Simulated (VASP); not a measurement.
# Band edges against the vacuum: Ge(110), part 3 of 3

Where do the bulk band edges lie against the vacuum outside Ge(110)?

VASP 6.6.1; PBEsol; plane waves and PAW (Ge).

So far. Step 3 (Band edges of the bulk): The run ends at a pressure of -0.23 GPa. Step 4 (Surface relaxation): The run ended after 6 ionic steps, 0.023 eV below its first step, once the forces on the free atoms met EDIFFG = -0.03.

## (5) Potential and states of the slab

A static run writes the electrostatic potential without exchange and correlation (LVHAR), which is flat in the vacuum and gives the level to count from. The dipole correction cancels the field that unlike faces would set up across the vacuum.

INCAR reads:

```
SYSTEM = Ge
PREC = Normal
ENCUT = 320
EDIFF = 1E-06
NELM = 120
ISMEAR = 0
SIGMA = 0.03
LREAL = Auto
ALGO = Fast
GGA = PS
NBANDS = 54
LORBIT = 11
LWAVE = .FALSE.
LCHARG = .TRUE.
KPAR = 2
IDIPOL = 3
LDIPOL = .TRUE.
DIPOL = 0.5 0.5 0.5
LVHAR = .TRUE.
LVACPOTAV = .TRUE.
NEDOS = 1500
```

POSCAR reads:

```
Ge
1.0
    4.0362870351      0.0000000000      0.0000000000
    0.0000000000      5.7081718666      0.0000000000
    0.0000000000      0.0000000000     32.1451481402
Ge
18
Direct
    0.7500000000      0.3800643978      0.7510233747
    0.2500000000      0.6199356022      0.7510233747
    0.2500000000      0.8724849310      0.6890057943
    0.7500000000      0.1275150690      0.6890057943
    0.7500000000      0.3741256575      0.6255892287
    0.2500000000      0.6258743425      0.6255892287
    0.2500000000      0.8746726053      0.5626125670
    0.7500000000      0.1253273947      0.5626125670
    0.7500000000      0.3756626119      0.5000000000
    0.2500000000      0.6243373881      0.5000000000
    0.2500000000      0.8746726053      0.4373874330
    0.7500000000      0.1253273947      0.4373874330
    0.7500000000      0.3741256575      0.3744107713
    0.2500000000      0.6258743425      0.3744107713
    0.2500000000      0.8724849310      0.3109942057
    0.7500000000      0.1275150690      0.3109942057
    0.7500000000      0.3800643978      0.2489766253
    0.2500000000      0.6199356022      0.2489766253
```

KPOINTS reads:

```
Automatic mesh
0
Gamma
6 4 1
0 0 0
```

KPOINTS_OPT reads:

```
Line mode
14
Line-mode
Reciprocal
  0.00000000   0.00000000   0.00000000 GAMMA
  0.50000000   0.00000000   0.00000000 X

  0.50000000   0.00000000   0.00000000 X
  0.50000000   0.50000000   0.00000000 S

  0.50000000   0.50000000   0.00000000 S
  0.00000000   0.50000000   0.00000000 Y

  0.00000000   0.50000000   0.00000000 Y
  0.00000000   0.00000000   0.00000000 GAMMA

  0.00000000   0.00000000   0.00000000 GAMMA
  0.50000000   0.50000000   0.00000000 S
```

Potentials, in the order of the species: Ge (PBE family, release 64).

Run with:

```
$ mpirun -np 4 vasp_std
```

The log of the run:

```text
[banner, memory and clock lines left out]
running    4 mpi-ranks, on    1 nodes
 distrk:  each k-point on    2 cores,    2 groups
 distr:  one band on    1 cores,    2 groups

 POSCAR found type information on POSCAR Ge
 POSCAR found :  1 types and      18 ions
 [... a notice as in an earlier step ...]

 LDA part: xc-table for (Slater+PW92), standard interpolation
 POSCAR, INCAR and KPOINTS ok, starting setup
 FFT: planning ... GRIDC
 FFT: planning ... GRID_SOFT
 FFT: planning ... GRID
 WAVECAR not read
 entering main loop
       N       E                     dE             d eps       ncg     rms          rms(c)
DAV:   1     0.277679416762E+03    0.27768E+03   -0.18473E+04  1296   0.689E+02
DAV:   2    -0.528414907853E+02   -0.33052E+03   -0.31853E+03  1712   0.147E+02
DAV:   3    -0.841316060510E+02   -0.31290E+02   -0.30676E+02  1616   0.475E+01
DAV:   4    -0.851155110964E+02   -0.98391E+00   -0.97884E+00  1744   0.896E+00
DAV:   5    -0.851388057427E+02   -0.23295E-01   -0.23268E-01  1680   0.130E+00    0.855E+00
RMM:   6    -0.844265174837E+02    0.71229E+00   -0.39066E-01  1428   0.146E+00    0.510E+00
RMM:   7    -0.843717686944E+02    0.54749E-01   -0.81313E-01  1646   0.212E+00    0.143E+00
RMM:   8    -0.840528074238E+02    0.31896E+00   -0.17343E-01  1574   0.995E-01    0.358E-01
RMM:   9    -0.840576641349E+02   -0.48567E-02   -0.30737E-02  1628   0.447E-01    0.141E-01
RMM:  10    -0.840577273008E+02   -0.63166E-04   -0.53241E-03  1718   0.195E-01    0.653E-02
RMM:  11    -0.840584054026E+02   -0.67810E-03   -0.83700E-04  1644   0.827E-02    0.320E-02
RMM:  12    -0.840588997982E+02   -0.49440E-03   -0.81295E-04  1606   0.586E-02    0.178E-02
RMM:  13    -0.840593411516E+02   -0.44135E-03   -0.27710E-04  1609   0.328E-02    0.885E-03
RMM:  14    -0.840595308223E+02   -0.18967E-03   -0.10052E-04  1623   0.197E-02    0.529E-03
RMM:  15    -0.840596412995E+02   -0.11048E-03   -0.42539E-05  1527   0.125E-02    0.269E-03
RMM:  16    -0.840596911956E+02   -0.49896E-04   -0.82956E-06  1349   0.599E-03    0.179E-03
RMM:  17    -0.840597199347E+02   -0.28739E-04   -0.53250E-06  1223   0.355E-03    0.108E-03
RMM:  18    -0.840597513841E+02   -0.31449E-04   -0.30135E-06  1182   0.261E-03    0.575E-04
RMM:  19    -0.840597765949E+02   -0.25211E-04   -0.16127E-06  1061   0.188E-03    0.435E-04
RMM:  20    -0.840597865037E+02   -0.99088E-05   -0.60700E-07   750   0.110E-03    0.136E-04
RMM:  21    -0.840597886201E+02   -0.21165E-05   -0.16096E-07   573   0.826E-04    0.642E-05
RMM:  22    -0.840597891826E+02   -0.56251E-06   -0.49702E-08   479   0.726E-04
|                                                                             |
|           W    W    AA    RRRRR   N    N  II  N    N   GGGG   !!!           |
|           W    W   A  A   R    R  NN   N  II  NN   N  G    G  !!!           |
|           W    W  A    A  R    R  N N  N  II  N N  N  G       !!!           |
|           W WW W  AAAAAA  RRRRR   N  N N  II  N  N N  G  GGG   !            |
|           WW  WW  A    A  R   R   N   NN  II  N   NN  G    G                |
|           W    W  A    A  R    R  N    N  II  N    N   GGGG   !!!           |
|                                                                             |
|     Did not find any points to average over, which means that no vacuum     |
|     field-free region was found. Please increase the size of  your cell     |
|     in the dimension of the dipole correction to obtain accurate            |
|     workfunction values.                                                    |
|                                                                             |

   1 F= -.84059789E+02 E0= -.84057251E+02  d E =-.507723E-02
 Start KPOINTS_OPT (optional k-point list driver)
k-point batch [1-12\70]
       N       E                     dE             ncg
DAV:   1    -0.446250887065E+03   -0.74390E+04     1304
DAV:   2    -0.435579108747E+04   -0.39095E+04     1692
DAV:   3    -0.473780641302E+04   -0.38202E+03     1576
DAV:   4    -0.475073644195E+04   -0.12930E+02     1808
DAV:   5    -0.475098221222E+04   -0.24577E+00     1650
DAV:   6    -0.475098963521E+04   -0.74230E-02     1832
DAV:   7    -0.475098990347E+04   -0.26827E-03     1666
DAV:   8    -0.475098991495E+04   -0.11474E-04     1680
DAV:   9    -0.475098991547E+04   -0.52821E-06     1162
[...]
k-point batch [61-70\70]
       N       E                     dE             ncg
DAV:   1    -0.385963442679E+03   -0.12501E+05     1080
DAV:   2    -0.355082248788E+04   -0.31649E+04     1482
DAV:   3    -0.383405843758E+04   -0.28324E+03     1320
DAV:   4    -0.384197864892E+04   -0.79202E+01     1488
DAV:   5    -0.384214242553E+04   -0.16378E+00     1402
DAV:   6    -0.384214942468E+04   -0.69991E-02     1496
DAV:   7    -0.384214973966E+04   -0.31498E-03     1458
DAV:   8    -0.384214975221E+04   -0.12550E-04     1368
DAV:   9    -0.384214975279E+04   -0.57589E-06     1042
```

Run time: 3.6 min. Hardware: 4 MPI ranks of Intel Xeon Platinum 8259CL at 2.50GHz (Skylake/Cascade Lake), shared host; peak memory 1.2 GiB.

From OUTCAR (step 5):

```text
   NELECT =      72.0000    total number of electrons

 dipolmoment           0.000000      0.000000      0.000000 electrons x Angstroem

 E-fermi :  -0.3281

 k-point     1 :       0.0000    0.0000    0.0000
  band No.  band energies     occupation
    ...
     29      -1.5056      2.00000
     30      -1.0960      2.00000
     31      -1.0284      2.00000
     32      -1.0019      2.00000
     33      -0.5788      2.00000
     34      -0.2698      0.00602
     35      -0.1624      0.00000
     36      -0.1169      0.00000
     37       0.0825      0.00000
     38       0.4951      0.00000
    ...

  Total        0.1518345     -1.2502987      0.9651034      0.0000000      0.0000000      0.0000000
  in kB        0.3284631     -2.7047668      2.0878049      0.0000000      0.0000000      0.0000000
  external PRESSURE =      -0.0961662 kB  Pullay stress =       0.0000000 kB

 POSITION                                       TOTAL-FORCE (eV/Angst)
 -----------------------------------------------------------------------------------
      3.02722      2.16947     24.14176         0.000000     -0.006674      0.017134
      1.00907      3.53870     24.14176        -0.000000      0.006674      0.017134
      1.00907      4.98029     22.14819         0.000000      0.009379      0.020785
      3.02722      0.72788     22.14819         0.000000     -0.009379      0.020785
      3.02722      2.13557     20.10966         0.000000     -0.002131      0.025072
      1.00907      3.57260     20.10966         0.000000      0.002131      0.025072
      1.00907      4.99278     18.08526         0.000000     -0.002303      0.003515
      3.02722      0.71539     18.08526        -0.000000      0.002303      0.003515
      3.02722      2.14435     16.07257         0.000000     -0.004417      0.000000
      1.00907      3.56383     16.07257        -0.000000      0.004417      0.000000
      1.00907      4.99278     14.05988         0.000000     -0.002303     -0.003515
      3.02722      0.71539     14.05988         0.000000      0.002303     -0.003515
      3.02722      2.13557     12.03549        -0.000000     -0.002131     -0.025072
      1.00907      3.57260     12.03549        -0.000000      0.002131     -0.025072
      1.00907      4.98029      9.99695         0.000000      0.009379     -0.020785
      3.02722      0.72788      9.99695         0.000000     -0.009379     -0.020785
      3.02722      2.16947      8.00339         0.000000     -0.006674     -0.017134
      1.00907      3.53870      8.00339        -0.000000      0.006674     -0.017134
 -----------------------------------------------------------------------------------
    total drift:                                0.000000     -0.000000     -0.000000

  FREE ENERGIE OF THE ION-ELECTRON SYSTEM (eV)
  ---------------------------------------------------
  free  energy   TOTEN  =       -84.0597891826 eV

  energy  without entropy=      -84.0547119480  energy(sigma->0) =      -84.05725057

 vacuum level on the upper side and lower side of the slab         4.502         4.502

[... 9 parts as in an earlier step ...]

[... 8 further parts left out ...]
```

This step gave:

```yaml
electronic_cycles: 22
vacuum_levels: 4.502, 4.502 eV
work_functions_of_the_upper_and_lower_face: 4.830, 4.830 eV
```

Electronic bands along the path, in eV, zero at the Fermi level; # counts the bands kept:

```csv
point,#27,#28,#29,#30,#31,#32,#33,#34
Γ,-0.25,0.06,0.17,0.21,0.41,0.82,0.94,1.22
0.46 of the way,-1.42,-1.02,-0.32,-0.29,0.37,0.82,1.43,1.55
X,-1.75,-1.75,-0.16,-0.16,-0.05,-0.05,1.09,1.09
0.46 of the way,-1.66,-1.66,-0.15,-0.15,0.00,0.00,1.56,1.56
S,-1.37,-1.37,-0.50,-0.50,-0.01,-0.01,1.38,1.38
0.46 of the way,-1.33,-1.22,-0.08,-0.01,0.31,0.31,1.86,1.99
Y,-1.06,-1.04,-0.35,-0.25,-0.17,-0.05,0.67,0.97
0.46 of the way,-0.60,-0.60,-0.20,-0.12,0.33,0.38,0.96,1.17
Γ,-0.25,0.06,0.17,0.21,0.41,0.82,0.94,1.22
0.46 of the way,-1.19,-0.85,-0.14,0.05,0.06,0.39,1.72,1.83
S,-1.37,-1.37,-0.50,-0.50,-0.01,-0.01,1.38,1.38
```

The planar average of the electrostatic potential oscillates, so the rows of the table below give means over windows of 2.01 Å about each position, cut where the curve ends. Its maxima inside the range that stand out by 2 % of the span (Å: eV): 9.0: 0.109, 11.1: 0.201, 13.1: 0.0899, 15.1: 0.0181, 17.1: 0.0181, 19.1: 0.0899, 21.1: 0.201, 23.1: 0.109. Its minima: 8.3: -4.54, 10.3: -4.76, 12.3: -4.93, 14.3: -4.93, 16.3: -4.94, 17.9: -4.93, 19.9: -4.93, 21.9: -4.76, 23.9: -4.54.

Zero at the Fermi level. Planar average of the electrostatic potential against height; means over each step:

```csv
height (Å),planar average of the electrostatic potential (eV)
1.00,4.83
3.01,4.83
5.02,4.79
7.03,0.745
9.04,-3.04
11.05,-3.08
13.06,-3.21
15.07,-3.27
17.08,-3.27
19.09,-3.21
21.10,-3.07
23.11,-3.03
25.12,0.811
27.13,4.79
29.14,4.83
31.15,4.83
```

Density of states in the PAW spheres, an atom over height of the layer and energy from the Fermi level.

Ten even steps from '_' (0.02 states/eV) to '@' (0.62 states/eV), each cell a mean:
```
%%--..______..--%%
@@--::..__..::--@@
==..__________..==
..__..::::::..__..
::::----==----::::
++++++++==++++++++
++++++==++==++++++
**##############**
--++++======++++--
::++====--====++::
..==++++**++++==..
..::----==----::..
__________________
..______..______..
..______________..
::::..........::::
..____......____..
::::..........::::
::----::..::----::
++**++++++++++**++
..::----------::..
::::::--::--::::::
```
Columns: height of the layer (Å) from 8 to 24.1; rows upwards: energy from the Fermi level (eV) from -7.9 to 0.5.

Valence density in the cb plane at fractional x = 0.250, with atoms of Ge within 0.2 Å of it. It is the smooth field of the valence electrons, not physical close to the nuclei.

Values in e/Å³, 8 rows by 16 columns, each cell a mean:
```
0.28 0.20 0.18 0.11 0.28 0.20 0.19 0.11 0.28 0.19 0.21 0.06 0.02 0.00 0.00 0.00
0.39 0.30 0.37 0.32 0.39 0.30 0.38 0.32 0.39 0.28 0.37 0.26 0.08 0.01 0.00 0.00
0.31 0.26 0.35 0.22 0.32 0.26 0.35 0.21 0.33 0.26 0.35 0.22 0.17 0.01 0.00 0.00
0.14 0.08 0.27 0.26 0.15 0.08 0.27 0.26 0.16 0.08 0.25 0.24 0.15 0.01 0.00 0.00
0.05 0.03 0.14 0.20 0.06 0.03 0.13 0.20 0.06 0.04 0.14 0.21 0.06 0.01 0.00 0.00
0.03 0.03 0.04 0.05 0.03 0.03 0.04 0.05 0.03 0.03 0.05 0.05 0.02 0.00 0.00 0.00
0.06 0.08 0.03 0.02 0.06 0.08 0.03 0.02 0.05 0.08 0.03 0.02 0.01 0.00 0.00 0.00
0.19 0.26 0.07 0.04 0.18 0.26 0.07 0.03 0.16 0.26 0.08 0.02 0.01 0.00 0.00 0.00
```
Columns run along c (16.0 Å, from fractional 0.41 to 0.91 of the cell), rows up along b (5.7 Å). Atoms in or near the plane, at fractional coordinates: Ge at (0.75, 0.62), Ge at (0.69, 0.87), Ge at (0.63, 0.63), Ge at (0.56, 0.87), Ge at (0.50, 0.62), Ge at (0.44, 0.87).

Electrostatic potential energy in the cb plane at fractional x = 0.250, with atoms of Ge within 0.2 Å of it. With pseudopotentials it is smooth inside the atoms' cores, unlike the true potential.

Ten even steps from '0' (-30 eV) to '9' (5 eV), each cell a mean:
```
61120489998710203899997202027999999999999999
50692278888605921788887139407899999999999999
60240377777611402777777214117877899999999999
74112662014751126630137520157411489999999999
67777730420677777404305776775033058999999999
68888821860588988317704889884078048999999999
78999840211689998501106899985022058999999999
89999874225899999752258999998422489999999999
99999988788999999988889999999877899999999999
99999999999999999999999999999999999999999999
99999999999999999999999999999999999999999999
99999999999999999999999999999999999999999999
99999999999999999999999999999999999999999999
98888899999988888999999888889999999999999999
86224789999863247899998742378999999999999999
```
Columns run along c (16.0 Å, from fractional 0.41 to 0.91 of the cell; values clipped at the 3rd and 97th percentile), rows up along b (5.7 Å). Atoms in or near the plane, at fractional coordinates: Ge at (0.75, 0.62), Ge at (0.69, 0.87), Ge at (0.63, 0.63), Ge at (0.56, 0.87), Ge at (0.50, 0.62), Ge at (0.44, 0.87).

The map of layer states is cut here 0.5 eV above the Fermi level, so it leaves out the states above that.

The vacuum level lies 4.83 eV above the Fermi level at the upper face; both faces agree, as the slab has next to no dipole.

The program found no field-free point at its default tolerance, but its printed level agrees with the flat part of the planar average.

On this mesh the fine structure of the density of states is sampling noise, and high empty states may be cut by the number of bands.

## (6) Lining up bulk and slab

This step: band edges against the vacuum, PBEsol; plane waves and PAW (VASP 6.6.1).

Derived from the runs above.

This step gave:

- ionisation energy: 4.664 eV
- offset spread: 0.02130 eV
- bulk gap: 0 eV
- slab gap: 0 eV
- buckling: 0 Å
- tilt: 0 degree
- surface energy, relaxed: 1.412 J/m²

The averaged core potentials of the four middle atoms lie -3.589 eV from those of the bulk run. The Fermi level of the gapless bulk (3.427 eV), moved by that offset, is taken from the upper vacuum level (4.502 eV).

## (7) What came out

| Item | Value |
| --- | --- |
| ionisation energy | 4.66 eV |
| buckling | 0 Å |
| surface energy, relaxed | 1.41 J/m² |

What this shows: The bulk Fermi level lies 4.66 eV below the vacuum of Ge(110); the bulk gap is closed at this level, so no affinity is given. The symmetry kept forbids the top layer to buckle, so all numbers belong to a flat surface that may not be the lowest. It costs 1.41 J/m². The offsets of the four middle atoms spread by 0.02 eV; a shift common to all four would not show in it. One thickness was run. Semilocal band edges put the valence top too high and the gap too small. Spin-orbit coupling, left out here, would raise the valence top further.

[Lines on the potential files, build, host, timing and source positions are cut from VASP's logs without a mark.]

[Logs are printed without paths, hosts, clocks, repeated set-up lines and the standing remarks that a program may print on its own settings, such as how far it seeks lower states.]

[Hosts, paths, dates, database ids (printed as entryN), source tags and the programs' standing remarks are cut or masked in the printed files.]

[Runs that stopped without an error message from VASP are left out.]

[In band tables of VASP the shares of atoms and orbitals are scaled to a sum of 1 inside the atoms' spheres.]
